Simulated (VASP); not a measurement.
# MgB2 with PBEsol + D3(BJ): from relaxation to properties, part 3 of 5

What structure and properties does PBEsol + D3(BJ) give MgB2, and how near are they to the measured ones? Left out of this account: at least 7 further runs (self-consistent run: it repeats an earlier run and gave the same numbers). The start is a cell from a database of measured crystal structures.

VASP 6.6.1; PBEsol with D3(BJ); plane waves and PAW (Mg, B).

So far. Step 3 (Second relaxation): It ends with forces that vanish by symmetry and a pressure of 0.00 GPa. The volume moved by under 0.01 %: the run met its threshold at the first step. Step 4 (Single point with fields (PBEsol + D3(BJ))): In this run the pressure is 0.00 GPa, small enough to go on; single stress components reach 0.02 GPa.

### 5. Band structure (PBEsol + D3(BJ))

Levels along the symmetry lines show where the bands peak and cross; KPOINTS_OPT computes them in the converged potential.

INCAR

```
SYSTEM = MgB2
PREC = Accurate
ENCUT = 420
EDIFF = 1E-06
NELM = 100
ISMEAR = 0
SIGMA = 0.05
LREAL = .FALSE.
ALGO = Normal
GGA = PS
IVDW = 12
NBANDS = 17
LORBIT = 11
LWAVE = .FALSE.
LCHARG = .FALSE.
KPAR = 2
```

POSCAR

```
MgB2
1.0
    3.0367461370      0.0000000000      0.0000000000
   -1.5183730685      2.6298992995      0.0000000000
    0.0000000000      0.0000000000      3.4654839979
Mg B
1 2
Direct
    0.0000000000      0.0000000000      0.0000000000
    0.3333333333      0.6666666667      0.5000000000
    0.6666666667      0.3333333333      0.5000000000
```

KPOINTS

```
Automatic mesh
0
Gamma
7 7 6
0 0 0
```

KPOINTS_OPT

```
Line mode
16
Line-mode
Reciprocal
  0.00000000   0.00000000   0.00000000 GAMMA
  0.50000000   0.00000000   0.00000000 M

  0.50000000   0.00000000   0.00000000 M
  0.33333333   0.33333333   0.00000000 K

  0.33333333   0.33333333   0.00000000 K
  0.00000000   0.00000000   0.00000000 GAMMA

  0.00000000   0.00000000   0.00000000 GAMMA
  0.00000000   0.00000000   0.50000000 A

  0.00000000   0.00000000   0.50000000 A
  0.50000000   0.00000000   0.50000000 L

  0.50000000   0.00000000   0.50000000 L
  0.33333333   0.33333333   0.50000000 H

  0.33333333   0.33333333   0.50000000 H
  0.00000000   0.00000000   0.50000000 A

  0.50000000   0.00000000   0.50000000 L
  0.50000000   0.00000000   0.00000000 M

  0.33333333   0.33333333   0.00000000 K
  0.33333333   0.33333333   0.50000000 H
```

PAW data sets: Mg and B (PBE family, release 64).

Command:

```bash
mpirun -np 2 vasp_std
```

Log:

```text
[... set-up lines as in an earlier step ...]
 entering main loop
       N       E                     dE             d eps       ncg     rms          rms(c)
DAV:   1     0.609581919505E-01    0.60958E-01   -0.31938E+03  1240   0.334E+02
DAV:   2    -0.176006761608E+02   -0.17662E+02   -0.17017E+02  1436   0.799E+01
DAV:   3    -0.178961895244E+02   -0.29551E+00   -0.29433E+00  1256   0.755E+00
DAV:   4    -0.178967634748E+02   -0.57395E-03   -0.57392E-03  1404   0.370E-01
DAV:   5    -0.178967654308E+02   -0.19561E-05   -0.19561E-05  1255   0.227E-02    0.538E+00
DAV:   6    -0.164534475187E+02    0.14433E+01   -0.11861E+00  1213   0.402E+00    0.248E+00
DAV:   7    -0.162242344348E+02    0.22921E+00   -0.60222E-01  1266   0.282E+00    0.787E-01
DAV:   8    -0.162200779977E+02    0.41564E-02   -0.54988E-02  1183   0.969E-01    0.303E-01
DAV:   9    -0.162158361659E+02    0.42418E-02   -0.66210E-03  1183   0.296E-01    0.578E-02
DAV:  10    -0.162157943968E+02    0.41769E-04   -0.65625E-04  1324   0.104E-01    0.275E-02
DAV:  11    -0.162157711895E+02    0.23207E-04   -0.54902E-05  1210   0.313E-02    0.375E-03
DAV:  12    -0.162157707571E+02    0.43238E-06   -0.20611E-06  1302   0.623E-03
   1 F= -.16955213E+02 E0= -.16954877E+02  d E =-.673511E-03
 Start KPOINTS_OPT (optional k-point list driver)
k-point batch [1-32\144]
       N       E                     dE             ncg
DAV:   1     0.789336367542E+03   -0.64350E+04     1216
DAV:   2     0.251539764788E+03   -0.53780E+03     1452
DAV:   3     0.240312473612E+03   -0.11227E+02     1312
DAV:   4     0.240286424671E+03   -0.26049E-01     1378
DAV:   5     0.240286320515E+03   -0.10416E-03     1287
DAV:   6     0.240286319947E+03   -0.56860E-06     1173
[...]
k-point batch [129-144\144]
       N       E                     dE             ncg
DAV:   1     0.547293313305E+04   -0.49168E+04      592
DAV:   2     0.522453184853E+04   -0.24840E+03      724
DAV:   3     0.522063523807E+04   -0.38966E+01      604
DAV:   4     0.522062781414E+04   -0.74239E-02      659
DAV:   5     0.522062777831E+04   -0.35827E-04      597
DAV:   6     0.522062777809E+04   -0.22411E-06      546
```

It took 8 s on 2 MPI ranks of Intel Xeon 6975P-C (Granite Rapids), shared host; peak memory 0.27 GiB.

Parts of OUTCAR (step 5):

```text
   k-points           NKPTS =     32   k-points in BZ     NKDIM =     32   number of bands    NBANDS=     17

   NELECT =       8.0000    total number of electrons

 E-fermi :   5.3854

 k-point     1 :       0.0000    0.0000    0.0000
  band No.  band energies     occupation
      1      -7.1663      2.00000
      2       2.5038      2.00000
      3       5.9226      0.00000
      4       5.9226      0.00000
      5       7.3081      0.00000
      6      12.0027      0.00000
      7      12.0027      0.00000
    ...

 Edisp (eV)   -0.73944

  Total      -0.00163    -0.00163     0.00283    -0.00000     0.00000     0.00000
  in kB      -0.09420    -0.09420     0.16407    -0.00000     0.00000     0.00000
  external pressure =       -0.01 kB  Pullay stress =        0.00 kB

 POSITION                                       TOTAL-FORCE (eV/Angst)
 -----------------------------------------------------------------------------------
      0.00000      0.00000      0.00000        -0.000000     -0.000000     -0.000000
     -0.00000      1.75327      1.73274        -0.000000     -0.000000      0.000000
      1.51837      0.87663      1.73274         0.000000      0.000000     -0.000000
 -----------------------------------------------------------------------------------
    total drift:                                0.000000     -0.000000     -0.000000

  FREE ENERGIE OF THE ION-ELECTRON SYSTEM (eV)
  ---------------------------------------------------
  free  energy   TOTEN  =       -16.9552134247 eV

  energy  without entropy=      -16.9545399140  energy(sigma->0) =      -16.95487667

[... 10 parts as in an earlier step ...]

[... 6 further parts left out ...]
```

Numbers from this step:

```yaml
bands: 17
pressure: -8.11e-4 GPa
```

The electronic bands at the labelled points (eV, zero at the Fermi level; # counts the bands kept in this run):

```csv
point,#1,#2,#3,#4,#5,#6,#7
Γ,-12.55,-2.88,0.54,0.54,1.92,6.62,6.62
0.53 of the way,-11.29,-3.65,-1.67,-1.21,3.00,5.69,6.87
M,-8.51,-7.90,-2.10,0.35,3.33,4.10,5.71
0.47 of the way,-8.23,-7.61,-3.69,0.71,3.13,5.69,5.89
K,-7.22,-7.22,-5.95,1.99,1.99,6.52,6.52
0.47 of the way,-10.88,-3.78,-2.78,-1.27,3.56,6.20,7.66
Γ,-12.55,-2.88,0.54,0.54,1.92,6.62,6.62
0.53 of the way,-11.96,-5.74,0.75,0.75,6.25,6.78,6.78
A,-11.21,-7.51,0.94,0.94,6.92,6.92,8.38
0.53 of the way,-10.07,-6.08,-2.95,-0.89,3.02,6.55,10.22
L,-7.48,-6.96,-3.54,-1.81,-1.18,6.14,9.32
0.47 of the way,-7.22,-6.69,-3.19,-3.15,-1.16,5.73,8.02
H,-6.28,-6.28,-5.26,-1.94,-1.94,3.94,12.11
0.53 of the way,-10.04,-6.05,-2.47,-1.72,3.19,7.93,8.05
A,-11.21,-7.51,0.94,0.94,6.92,6.92,8.38
jump to L,-7.48,-6.96,-3.54,-1.81,-1.18,6.14,9.32
0.53 of the way,-8.14,-7.54,-1.97,-1.68,0.69,5.22,8.86
M,-8.51,-7.90,-2.10,0.35,3.33,4.10,5.71
jump to K,-7.22,-7.22,-5.95,1.99,1.99,6.52,6.52
0.47 of the way,-6.87,-6.87,-5.66,-0.13,-0.13,5.82,9.54
H,-6.28,-6.28,-5.26,-1.94,-1.94,3.94,12.11
```

Of the projections kept (Mg, B), the largest for each band there, as a share of the weight inside these atoms' spheres; weight between the spheres isn't counted:

```csv
point,#1,#2,#3,#4,#5,#6,#7
Γ,B 0.87,B 0.86,B 0.98,B 0.98,Mg 0.56,B 0.83,B 0.83
M,B 0.93,B 0.88,B 0.96,B 0.91,B 0.86,B 0.73,B 0.57
K,B 0.94,B 0.94,B 0.85,B 0.92,B 0.92,B 0.62,B 0.62
Γ,B 0.87,B 0.86,B 0.98,B 0.98,Mg 0.56,B 0.83,B 0.83
A,B 0.94,B 0.60,B 1.00,B 1.00,B 0.87,B 0.87,B 1.00
L,B 0.98,B 0.94,B 0.72,B 0.98,B 0.55,B 0.88,Mg 0.62
```

The electronic bands as a text plot (rows in eV, shown from -8.0 to 5.4 only):

```
    5.1 |     *  *    *                            *    **    *
    4.6 |                                   *  *          *    *
    4.0 |      **     **      *      *       **   *        *    *
    3.5 |    ** **      *                                  *
    2.9 |   *     *  *   *
    2.3 | **       *      *  *        *          *        *
    1.8 |*          *      **                            *
    1.2 |          * *                                      *
    0.7 |*       **         ********   *        *    *       *
    0.1 | *    **     *    *       **               *   *  *
   -0.5 | **  *           *          *  *      *   *   *  *   *
   -1.0 |   *          ** *         * *  ***      **  *  *
   -1.6 |  * **          *             ***  ***       *        *
   -2.1 |  **  **        *           *    *  *   **    *****    *
   -2.7 |** *           *****               * *
   -3.2 |        *     *     *            **   ***    **
   -3.8 |         *     *             * **
   -4.4 |    *        **      *             *  **
   -4.9 |                              *     ***
   -5.5 |     *    * **        *      *          *            ***
   -6.0 |           *                   *    **             **  *
   -6.6 |            *          *    *    *****   **          **
   -7.2 |      *   **            * **    ***        * ***   **
   -7.7 |       ****              *      *     *     *** ***
         Γ      M   K       Γ     A      L   H       A|L  M|K   H
```

There is no gap at this level.

Of the bands kept, 3 cross the Fermi level on this path.

### 6. Density of states (PBEsol + D3(BJ))

A density of states needs more k-points than a total energy, and tetrahedra (ISMEAR = -5) or a smearing that fits the mesh; LORBIT projects the states on the PAW spheres. The mesh is finer than in the run before.

INCAR, as its differences from that of step 5:

```diff
@@ -5,3 +5,3 @@
 NELM = 100
-ISMEAR = 0
+ISMEAR = -5
 SIGMA = 0.05
@@ -16 +16,2 @@
 KPAR = 2
+NEDOS = 2001
```

POSCAR is that of step 5.

KPOINTS

```
Automatic mesh
0
Gamma
11 11 8
0 0 0
```

Command:

```bash
mpirun -np 2 vasp_std
```

Log:

```text
[... set-up lines as in an earlier step ...]
 entering main loop
       N       E                     dE             d eps       ncg     rms          rms(c)
DAV:   1     0.222280577778E+00    0.22228E+00   -0.32168E+03  3040   0.335E+02
DAV:   2    -0.175808766192E+02   -0.17803E+02   -0.17185E+02  3602   0.792E+01
DAV:   3    -0.178964413662E+02   -0.31556E+00   -0.31416E+00  3147   0.784E+00
DAV:   4    -0.178970806801E+02   -0.63931E-03   -0.63877E-03  3459   0.396E-01
DAV:   5    -0.178970830624E+02   -0.23823E-05   -0.23824E-05  3215   0.248E-02    0.538E+00
DAV:   6    -0.164552438236E+02    0.14418E+01   -0.12026E+00  3054   0.401E+00    0.256E+00
DAV:   7    -0.162193870910E+02    0.23586E+00   -0.69320E-01  3233   0.301E+00    0.776E-01
DAV:   8    -0.162172521150E+02    0.21350E-02   -0.82281E-02  2978   0.115E+00    0.426E-01
DAV:   9    -0.162092162292E+02    0.80359E-02   -0.16870E-02  2872   0.455E-01    0.646E-02
DAV:  10    -0.162094214365E+02   -0.20521E-03   -0.78611E-04  3453   0.125E-01    0.215E-02
DAV:  11    -0.162094029603E+02    0.18476E-04   -0.17408E-05  3062   0.206E-02    0.295E-03
DAV:  12    -0.162094104777E+02   -0.75174E-05   -0.28227E-07  2039   0.221E-03    0.148E-03
DAV:  13    -0.162094051187E+02    0.53590E-05   -0.11774E-07  1532   0.134E-03    0.767E-05
DAV:  14    -0.162094055185E+02   -0.39981E-06   -0.53257E-09  1445   0.361E-04
   1 F= -.16948848E+02 E0= -.16948848E+02  d E =0.000000E+00
 -----------------------------------------------------------------------------
|                                                                             |
|           W    W    AA    RRRRR   N    N  II  N    N   GGGG   !!!           |
|           W    W   A  A   R    R  NN   N  II  NN   N  G    G  !!!           |
|           W    W  A    A  R    R  N N  N  II  N N  N  G       !!!           |
|           W WW W  AAAAAA  RRRRR   N  N N  II  N  N N  G  GGG   !            |
|           WW  WW  A    A  R   R   N   NN  II  N   NN  G    G                |
|           W    W  A    A  R    R  N    N  II  N    N   GGGG   !!!           |
|                                                                             |
|     Tetrahedron method does not include variations of the Fermi             |
|     occupations, so forces and stress will be inaccurate. We suggest        |
|     using a different smearing scheme ISMEAR = 1 or 2 for metals in         |
|     relaxations.                                                            |
|                                                                             |
 -----------------------------------------------------------------------------
```

Run time: 8 s. Hardware: 2 MPI ranks; peak memory 0.29 GiB.

Parts of OUTCAR (step 6):

```text
   k-points           NKPTS =     80   k-points in BZ     NKDIM =     80   number of bands    NBANDS=     17

   NELECT =       8.0000    total number of electrons

 E-fermi :   5.4895

 k-point     1 :       0.0000    0.0000    0.0000
  band No.  band energies     occupation
      1      -7.1382      2.00000
      2       2.5170      2.00000
      3       5.9761     -0.20858
      4       5.9761      0.00000
      5       7.2951      0.00000
      6      12.0448      0.00000
      7      12.0448      0.00000
    ...

 Edisp (eV)   -0.73944

  Total       0.10249     0.10249    -0.11480    -0.00000    -0.00000     0.00000
  in kB       5.93298     5.93298    -6.64594    -0.00000    -0.00000     0.00000
  external pressure =        1.74 kB  Pullay stress =        0.00 kB

 POSITION                                       TOTAL-FORCE (eV/Angst)
 -----------------------------------------------------------------------------------
      0.00000      0.00000      0.00000         0.000000      0.000000     -0.000000
     -0.00000      1.75327      1.73274        -0.000000      0.000000      0.000000
      1.51837      0.87663      1.73274         0.000000     -0.000000     -0.000000
 -----------------------------------------------------------------------------------
    total drift:                                0.000000     -0.000000     -0.000000

  FREE ENERGIE OF THE ION-ELECTRON SYSTEM (eV)
  ---------------------------------------------------
  free  energy   TOTEN  =       -16.9488481861 eV

  energy  without entropy=      -16.9488481861  energy(sigma->0) =      -16.94884819

[... 6 parts as in an earlier step ...]

[... 10 further parts left out ...]
```

With tetrahedra the forces and stress of a metal are not exact derivatives of the energy.

This step gave:

- SCF cycles: 14
- irreducible k-points: 80
- free energy (TOTEN): -16.95 eV
- Fermi energy: 5.489 eV
- pressure: 0.1740 GPa
- DOS at the Fermi level, one point of the energy grid: 0.6928 states/eV/cell

The density of states has structure finer than the step of the table below, so its rows give means over 1 eV, whole bins alone (the curve runs from -12.0 to 7.99 eV). Peaks (eV: height): total -8.6: 0.600, -5.1: 0.790, -1.9: 1.21, 6.5: 1.81; B p -1.9: 0.623, 6.5: 0.375, 7.3: 0.329; B s -8.6: 0.242, -6.3: 0.163, 6.3: 0.197; Mg s -5.3: 0.0284, 6.4: 0.115.

States under -12.0 eV and over 8.0 eV are left out. The density of states by energy, zero at the Fermi level; means over each step; values in states/eV/cell:

```csv
energy (eV),total,B p,B s,Mg s
-11,0.416,0.0180,0.182,0.0132
-10,0.438,0.0353,0.183,0.0105
-9,0.494,0.0548,0.200,0.00769
-8,0.400,0.0546,0.162,0.00334
-7,0.501,0.121,0.120,0.0173
-6,0.629,0.167,0.128,0.0205
-5,0.720,0.231,0.0989,0.0225
-4,0.852,0.309,0.0765,0.0194
-3,0.991,0.407,0.0679,0.0127
-2,1.10,0.545,0.0477,0.00799
-1,0.875,0.421,0.0223,0.0101
0,0.676,0.315,0.00849,0.0108
1,0.301,0.102,0.00165,0.00784
2,0.311,0.0963,0.00340,0.00784
3,0.436,0.121,0.0122,0.0133
4,0.442,0.103,0.0167,0.0186
5,0.540,0.111,0.0354,0.0356
6,1.22,0.207,0.145,0.0898
7,1.23,0.297,0.115,0.0780
```

The finer mesh and the other smearing move the Fermi level by +0.10 eV from the 7×7×6 run, one measure of the sampling error in the zero of the bands above. Of the states within 0.3 eV of the Fermi level, the largest shares in the PAW spheres are B p 47 %. The rest lies in smaller channels or between the spheres.

[end of part 3 of 5]

[Lines on the potential files, build, host, timing and source positions are cut from VASP's logs without a mark.]

[Logs are printed without paths, hosts, clocks, repeated set-up lines and the standing remarks that a program may print on its own settings, such as how far it seeks lower states.]

[Hosts, paths, dates, database ids (printed as entryN), source tags and the programs' standing remarks are cut or masked in the printed files.]

[A measured line is paired with the nearest computed mode of its activity, which favours agreement.]

[In band tables of VASP the shares of atoms and orbitals are scaled to a sum of 1 inside the atoms' spheres.]
